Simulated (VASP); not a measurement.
A 71-atom supercell of AlN (wurtzite) holds O on the N site with a neighbouring Al vacancy in charge state +1. It is relaxed twice with PBE, with the total moment held at 1 and at 3 μB, and the energies compared are HSE06 single points at these geometries. Level of theory: HSE06 screened hybrid, VASP's PBE PAW potentials (set 64) (plane waves; VASP). Run with PREC = Normal, LREAL = Auto, ISYM = 0, NELECT = 285.0, EDIFF = 1E-5, 400 eV cut-off, 1×1×1 Γ-centred mesh, Gaussian smearing of 0.050 eV, potentials Al N O.

The cell is charged, with a uniform compensating background. The supercell is sampled at Γ alone, which is coarse: total energies, pressure and levels can be off, energies of defects by several tenths of an eV.

Problem. Which spin state lies lower, and by how much?

Solution. The state with 1 μB lies lower, by 0.03 eV. That is within the error of the method.

The cell is a supercell with a defect, built from AlN (wurtzite). The cell's shape comes from a PBE relaxation.
